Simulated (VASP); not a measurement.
OSZICAR of a VASP run on ZrS₂ (1T layered):

### OSZICAR
```
       N       E                     dE             d eps       ncg     rms          rms(c)
DAV:   1     0.151913946210E+03    0.15191E+03   -0.10703E+04  1600   0.114E+03
DAV:   2    -0.151206043985E+02   -0.16703E+03   -0.16467E+03  2104   0.291E+02
DAV:   3    -0.232515336947E+02   -0.81309E+01   -0.80301E+01  2944   0.607E+01
DAV:   4    -0.233759297874E+02   -0.12440E+00   -0.12439E+00  2152   0.701E+00
DAV:   5    -0.233797418093E+02   -0.38120E-02   -0.38120E-02  2664   0.892E-01    0.177E+01
RMM:   6    -0.213157555782E+02    0.20640E+01   -0.48781E+00  1725   0.126E+01    0.833E+00
RMM:   7    -0.213626169830E+02   -0.46861E-01   -0.24793E+00  1944   0.756E+00    0.380E+00
RMM:   8    -0.213831566231E+02   -0.20540E-01   -0.57392E-01  1799   0.501E+00    0.159E+00
RMM:   9    -0.213602346361E+02    0.22922E-01   -0.34954E-01  1965   0.345E+00    0.874E-01
RMM:  10    -0.213555430859E+02    0.46916E-02   -0.79879E-02  2129   0.166E+00    0.471E-01
RMM:  11    -0.213585886043E+02   -0.30455E-02   -0.35033E-02  2379   0.749E-01    0.477E-01
RMM:  12    -0.213601801830E+02   -0.15916E-02   -0.10092E-02  2361   0.415E-01    0.615E-01
RMM:  13    -0.213580977096E+02    0.20825E-02   -0.15946E-02  1996   0.103E+00    0.283E-01
RMM:  14    -0.213582328504E+02   -0.13514E-03   -0.25318E-03  2156   0.419E-01    0.227E-01
RMM:  15    -0.213581289419E+02    0.10391E-03   -0.51254E-04  2216   0.144E-01    0.176E-01
RMM:  16    -0.213582258236E+02   -0.96882E-04   -0.18814E-04  2105   0.826E-02    0.201E-01
RMM:  17    -0.213579915378E+02    0.23429E-03   -0.75000E-04  2244   0.202E-01    0.360E-02
RMM:  18    -0.213580118041E+02   -0.20266E-04   -0.36638E-04  2176   0.122E-01    0.413E-02
RMM:  19    -0.213580156048E+02   -0.38007E-05   -0.64994E-05  1594   0.495E-02
   1 F= -.22445050E+02 E0= -.22445050E+02  d E =-.224451E+02
       N       E                     dE             d eps       ncg     rms          rms(c)
DAV:   1    -0.213647122061E+02   -0.67004E-02   -0.70357E-01  1960   0.398E+00    0.515E-01
RMM:   2    -0.213659796442E+02   -0.12674E-02   -0.17650E-02  1632   0.805E-01    0.211E-01
RMM:   3    -0.213661774778E+02   -0.19783E-03   -0.29070E-03  1805   0.337E-01    0.127E-01
RMM:   4    -0.213662149840E+02   -0.37506E-04   -0.59840E-04  1859   0.142E-01    0.588E-02
RMM:   5    -0.213662238450E+02   -0.88610E-05   -0.12347E-04  1772   0.574E-02    0.133E-02
RMM:   6    -0.213662254509E+02   -0.16059E-05   -0.23968E-05  1241   0.275E-02
   2 F= -.22453856E+02 E0= -.22453856E+02  d E =-.880585E-02
       N       E                     dE             d eps       ncg     rms          rms(c)
DAV:   1    -0.213666690925E+02   -0.44525E-03   -0.32526E-01  1664   0.271E+00    0.403E-01
RMM:   2    -0.213674023226E+02   -0.73323E-03   -0.99139E-03  1624   0.638E-01    0.143E-01
RMM:   3    -0.213675441606E+02   -0.14184E-03   -0.17982E-03  1638   0.269E-01    0.104E-01
RMM:   4    -0.213675619460E+02   -0.17785E-04   -0.33628E-04  1870   0.104E-01    0.691E-02
RMM:   5    -0.213675635234E+02   -0.15774E-05   -0.90318E-05  1695   0.484E-02
   3 F= -.22455590E+02 E0= -.22455590E+02  d E =-.105397E-01
```

Q: Which electronic solver shows in the log?

A: It is blocked Davidson (ALGO = Normal, or the opening steps of other solvers) and then RMM-DIIS (ALGO = Fast or VeryFast). The INCAR had ALGO = Fast.

Q: Can the final energy be trusted as converged?

A: Self-consistency was reached. It stopped with EDIFF = 1E-5, NELM = 100, NSW = 20 and EDIFFG = -0.03 after 3 ionic steps (PBE GGA with D3 dispersion (Becke-Johnson damping), plane waves, VASP's PBE PAW potentials (set 64)).

The compound is ZrS2 in the 1T layered structure. This run relaxes the ions in a fixed cell. Symmetry was kept, so distortions that lower it aren't found.
